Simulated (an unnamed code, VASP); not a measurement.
## Si14H5Cl: VASP beside the unnamed code

One calculation is typed for both programs; each brings its own data sets. How far apart do they land? Of the first pair: The structure shown is the start of the unnamed-code relaxation below; VASP solves that cell, so the two are compared at the walk's first step.

Calculated with the unnamed code; plane waves, with VASP 6.6.1 beside it; PBE.

### Step 1. The structure

The cell holds 20 atoms: 14 Si, 5 H and 1 Cl. Its edges and angles: a = 7.735 Å, b = 3.868 Å, c = 26.008 Å, α = 90.0°, β = 90.0°, γ = 90.0°. It derives from Si. Vacuum lies along c.

### Step 2. The unnamed code: relaxation, PBE

The unnamed code runs on its PAW soft_1 files.

The two programs are compared at the cell with which this relaxation starts, whose forces are those of its first step.

The input, input.yaml:

```yaml
crystal:
  lattice:
    - [7.7354058354, 0.0, 0.0]
    - [0.0, 3.8677029177, 0.0]
    - [0.0, 0.0, 26.0076884288]
  atoms:
    - { symbol: Si, position: [0.0, 0.0, 0.322771] }
    - { symbol: Si, position: [0.5, 0.0, 0.322771] }
    - { symbol: Si, position: [0.25, 0.0, 0.375349] }
    - { symbol: Si, position: [0.75, 0.0, 0.375349] }
    - { symbol: Si, position: [0.25, 0.5, 0.427928] }
    - { symbol: Si, position: [0.75, 0.5, 0.427928] }
    - { symbol: Si, position: [0.0, 0.5, 0.480506] }
    - { symbol: Si, position: [0.5, 0.5, 0.480506] }
    - { symbol: Si, position: [0.0, 0.0, 0.533084] }
    - { symbol: Si, position: [0.5, 0.0, 0.533084] }
    - { symbol: Si, position: [0.25, 0.0, 0.585662] }
    - { symbol: Si, position: [0.75, 0.0, 0.585662] }
    - { symbol: Si, position: [0.346175, 0.5, 0.632452] }
    - { symbol: Si, position: [0.653825, 0.5, 0.632452] }
    - { symbol: H, position: [0.0, 0.317043, 0.289422] }
    - { symbol: H, position: [0.0, 0.682957, 0.289422] }
    - { symbol: H, position: [0.5, 0.317043, 0.289422] }
    - { symbol: H, position: [0.5, 0.682957, 0.289422] }
    - { symbol: H, position: [0.285213, 0.5, 0.685388] }
    - { symbol: Cl, position: [0.743796, 0.5, 0.710578] }
  periodic: [true, true, false]
kpoints:
  mp_grid: { grid: [4, 8, 1] }
hamiltonian:
  xc: pbe
  pseudopotentials: { kind: paw, paw: { folder: soft_1 } }
scf:
  occupations: { method: gaussian, width: 0.03 }
output:
  forces: true
  eigenvalues: true
relax:
  adjacent_minimum: "off"
  f_tol: 0.003
  max_steps: 120
  constraints: [{ sites: [0, 1, 2, 3, 14, 15, 16, 17] }]
```

Launch:

```console
$ dft run input.yaml --threads 8 --pin off --max-ram 20480MiB --backend cpu --events-out ev --progress --plain --runs-dir out
```

Numbers of over 12 decimals in the logs are rounded to 6 here.

The program printed:

```text
Warning: crystal.periodic: the lattice vector that does not repeat stood 0.000° off the slab's normal, 26.008 Å along it as the deck builds it. The run solves the slab on a vector along the normal, 45.707 Å long, with every atom where it was (on the deck's vector they left 15.05 Å outside them, and the widest stretch free of ions among them is 1.38 Å). A fractional position that the run reports is one of the run's ce [...]
The last accepted step is kept in <dir> (removed where the run ends without a failure and the disk answers)
crystal.periodic: the lattice vector that does not repeat stood 0.000° off the slab's normal, 26.008 Å along it as the deck builds it. The run solves the slab on a vector along the normal, 45.707 Å long, with every atom where it was (on the deck's vector they left 15.05 Å outside them, and the widest stretch free of ions among them is 1.38 Å). A fractional position that the run reports is one of the run's cell, which [...]
Engine: dft, aarch64-unknown-linux-gnu
Pseudopotentials: kind: paw
Pseudopotential: Si, paw, valence charge 4, recommended cutoff 420 eV (normal), soft_1/Si.paw
Pseudopotential: H, paw, valence charge 1, recommended cutoff 420 eV (normal), soft_1/H.paw
Pseudopotential: Cl, paw, valence charge 7, recommended cutoff 420 eV (normal), soft_1/Cl.paw
Functional definition: PBE
  parameter kappa = 0.804
  parameter beta = 0.066725
[...]
SCF iter   7: F=—  HF=-10060.306047 eV  |F-HF|=—  |Δ(HF+E_count)|=   3.37e-8  Δρ=1.77e-6  dr2=6.97e-8  ethr=5.37e-10  ⟨swp⟩=2.4  Hψ=1028  notcnv=0  defer=200
SCF iter   8: F=-10060.306047 eV  HF=-10060.306047 eV  |F-HF|=1.27e-9  |Δ(HF+E_count)|=   1.48e-8  Δρ=5.60e-7  dr2=5.44e-9  ethr=4.78e-11  ⟨swp⟩=17.4  Hψ=5644  notcnv=0
SCF 5 converged in 8 iterations: F = -10060.306047 eV  dr2 = 5.44e-9
relax step   5: F+E_penalty+E_count = -10060.30604684 eV  Δ(F+E_penalty+E_count) = -2.490e-4 eV  max|allowed force component| = 2.032e-2 eV/Å  Δτ_max = 0.0216 Å  (8 SCF iters, dr2 threshold 3.25e-8 eV, accepted)
[...]
relax step   6: F+E_penalty+E_count = -10060.30608687 eV  Δ(F+E_penalty+E_count) = -4.003e-5 eV  max|allowed force component| = 1.353e-3 eV/Å  Δτ_max = 0.0078 Å  (6 SCF iters, dr2 threshold 3.31e-8 eV, accepted)
[...]
relax step   7: F+E_penalty+E_count = -10060.30608687 eV  Δ(F+E_penalty+E_count) = -3.420e-9 eV  max|allowed force component| = 1.351e-3 eV/Å  Δτ_max = 0.0000 Å  (4 SCF iters, accepted)
SCF converged after 4 iterations
Free energy (F): -10060.306087 eV
Harris-Foulkes:  -10060.306087 eV  (|F-HF|=4.26e-9)
Internal energy: -10060.306087 eV  (E = F + TS)
E sigma→0 (E₀):  -10060.306087 eV
Fermi energy:    -4.716823 eV
--- Per-component energies (eV) ---
  E_band       = -689.223643
  E_kinetic    = 784.896097
  E_local      = -105805.189451  (includes V_loc(G=0)·N_el)
  E_nonlocal   = 352.215468
  E_hartree    = 52422.659792
  E_xc         = -938.855820
  E_vxc        = -837.481507  (∫ρ·V_xc dr)
  E_paw        = -7824.064220  (= ΣΔE_a)
  E_vpaw       = -28.977922  (= ΣTr[D̂ρ^β])
  E_aug_tail   = -0.004235  (compensation charges beyond the density's cutoff)
  E_ewald      = 50948.036281
  E_smearing   = -0.000000  (= −TS)
  E_closure    = -0.000000  (closes the sum)
  Σ components = -10060.306087   (vs F -10060.306087, Δ=0.00e0)
--- Forces (eV/Å), atoms counted from 1 ---
  atom   1  Si     0.00282070     0.00000000     0.08695538
  atom   2  Si    -0.00246886     0.00000000     0.18502582
  atom   3  Si    -0.22536962     0.00000000    -0.16109220
  atom   4  Si     0.22350536     0.00000000    -0.15025455
  atom   5  Si     0.00054630     0.00000000    -0.00039649
  atom   6  Si     0.00020096     0.00000000     0.00043230
  atom   7  Si     0.00033905     0.00000000     0.00007603
  atom   8  Si    -0.00098367     0.00000000    -0.00057870
  atom   9  Si    -0.00037779     0.00000000    -0.00063444
  atom  10  Si     0.00111055     0.00000000    -0.00101843
  atom  11  Si     0.00081705     0.00000000     0.00022957
  atom  12  Si    -0.00098137     0.00000000    -0.00049438
  atom  13  Si    -0.00059936     0.00000000     0.00028621
  atom  14  Si     0.00135083     0.00000000     0.00075969
  atom  15  H     -0.00061467    -0.58646939    -0.00063249
  atom  16  H     -0.00061467     0.58646939    -0.00063249
  atom  17  H      0.00066309    -0.57800272     0.02064252
  atom  18  H      0.00066309     0.57800272     0.02064252
  atom  19  H      0.00036762     0.00000000     0.00059499
  atom  20  Cl    -0.00038154     0.00000000     0.00011640
  max |Σ_I F_I| component: 2.72e-5 eV/Å
--- Band table (eV; the first three rows and the last of 15) ---
  k-point 0: bands = ["-20.7038", "-16.5146", "-15.8738", "-14.8467", "-14.5577", "-14.5534", "-14.1385", "-14.0387", "-13.3741", "-11.7615", "-11.2718", "-11.2360", "-10.6471", "-9.9382", "-9.4342", "-8.7429", "-8.4317", "-8.0483", "-7.9784", "-7.5729", "-7.5225", "-7.4211", "-7.1497", "-6.9257", "-6.7304", "-6.6346", "-6.4539", "-6.3863", "-6.1252", "-6.1234", "-5.7565", "-5.6766", "-5.4972", "-5.3700", "-4.1427",  [...]
  k-point 1: bands = ["-20.6879", "-16.3827", "-15.7498", "-14.7344", "-14.4255", "-14.4209", "-14.0096", "-13.9120", "-13.2825", "-11.7758", "-11.2385", "-11.2105", "-10.6789", "-10.0851", "-9.3952", "-8.8825", "-8.6957", "-8.3632", "-8.1451", "-7.9559", "-7.8517", "-7.4413", "-7.3560", "-7.1883", "-7.1060", "-7.0189", "-6.8482", "-6.7990", "-6.5655", "-6.4431", "-6.2726", "-6.0096", "-5.5991", "-5.4859", "-3.7339", [...]
  k-point 2: bands = ["-20.6491", "-15.9936", "-15.3912", "-14.4354", "-14.0436", "-14.0216", "-13.6316", "-13.5460", "-13.1326", "-11.8527", "-11.2634", "-11.2442", "-10.8977", "-10.6840", "-9.7294", "-9.5587", "-9.2595", "-8.8390", "-8.5650", "-8.3735", "-8.3064", "-8.2077", "-7.9184", "-7.8493", "-7.8090", "-7.5918", "-7.2126", "-7.0553", "-6.8299", "-6.7785", "-6.3293", "-6.2464", "-5.9432", "-5.5196", "-3.3535", [...]
  k-point 14: bands = ["-20.5930", "-14.2359", "-14.1149", "-14.0196", "-14.0075", "-14.0025", "-13.8381", "-13.6737", "-12.0864", "-11.4918", "-11.4041", "-11.3831", "-11.3110", "-11.0181", "-10.9450", "-10.8527", "-10.8179", "-9.6231", "-8.8602", "-8.7846", "-8.4034", "-8.4021", "-8.2223", "-7.9480", "-7.8588", "-7.8421", "-7.5689", "-7.4903", "-7.3440", "-7.2943", "-6.9811", "-6.9230", "-6.7888", "-6.6684", "-3.3312", "-3.2690", "-3.2236", "-2.9440", "-2.7380", "-2.7319", "-2.3209", "-2.0965", "-1.6259", "-1.4882", "-1.3085", "-1.1650", "-0.9508", "-0.4965", "-0.3227", "0.1730", "0.4427", "0.6582", "0.7108", "0.7608"]
  ° read free of the cell's end (the report's vacuum.weakly_bound_levels)
--- Relaxed structure (7 steps of the walk, 7 accepted, 0 SCFs on fresh bases) ---
  F+E_penalty+E_count = -10060.30608687 eV   max|allowed force component| = 1.351e-3 eV/Å
  cell:  # Å, volume = 1367.4612 Å³
    - [7.7354058354, 0.0, 0.0]
    - [0.0, 3.8677029177, 0.0]
    - [0.0, 0.0, 45.706588]
  atoms:
    - { symbol: Si, position: [0.0, 0.0, 0.183661] }
    - { symbol: Si, position: [0.5, 0.0, 0.183661] }
    - { symbol: Si, position: [0.25, 0.0, 0.213579] }
    - { symbol: Si, position: [0.75, 0.0, 0.213579] }
    - { symbol: Si, position: [0.245963, 0.5, 0.243390] }
    - { symbol: Si, position: [0.754148, 0.5, 0.243413] }
    - { symbol: Si, position: [7.064001103728745e-5, 0.5, 0.275039] }
    - { symbol: Si, position: [0.500001, 0.5, 0.271468] }
    - { symbol: Si, position: [0.000208862, 0.0, 0.305816] }
    - { symbol: Si, position: [0.498514, 0.0, 0.300472] }
    - { symbol: Si, position: [0.263152, 0.0, 0.333351] }
    - { symbol: Si, position: [0.736145, 0.0, 0.332979] }
    - { symbol: Si, position: [0.341652, 0.5, 0.360048] }
    - { symbol: Si, position: [0.654552, 0.5, 0.359558] }
    - { symbol: H, position: [0.0, 0.317043, 0.164685] }
    - { symbol: H, position: [0.0, 0.682957, 0.164685] }
    - { symbol: H, position: [0.5, 0.317043, 0.164685] }
    - { symbol: H, position: [0.5, 0.682957, 0.164685] }
    - { symbol: H, position: [0.276563, 0.5, 0.390950] }
    - { symbol: Cl, position: [0.753348, 0.5, 0.402066] }
```

The job ended after 3.6 min (8 threads of Arm Neoverse N1, shared host; peak memory 3.4 GiB).

(Part 1 of 2 ends here.)

[Lines on the potential files, build, host, timing and source positions are cut from VASP's logs without a mark.]

[Logs are printed without paths, hosts, clocks, repeated set-up lines and the standing remarks that a program may print on its own settings, such as how far it seeks lower states.]

[Hosts, paths, dates, database ids (printed as entryN), source tags and the programs' standing remarks are cut or masked in the printed files.]

[VASP runs that did not converge can be left out without a line of their own.]
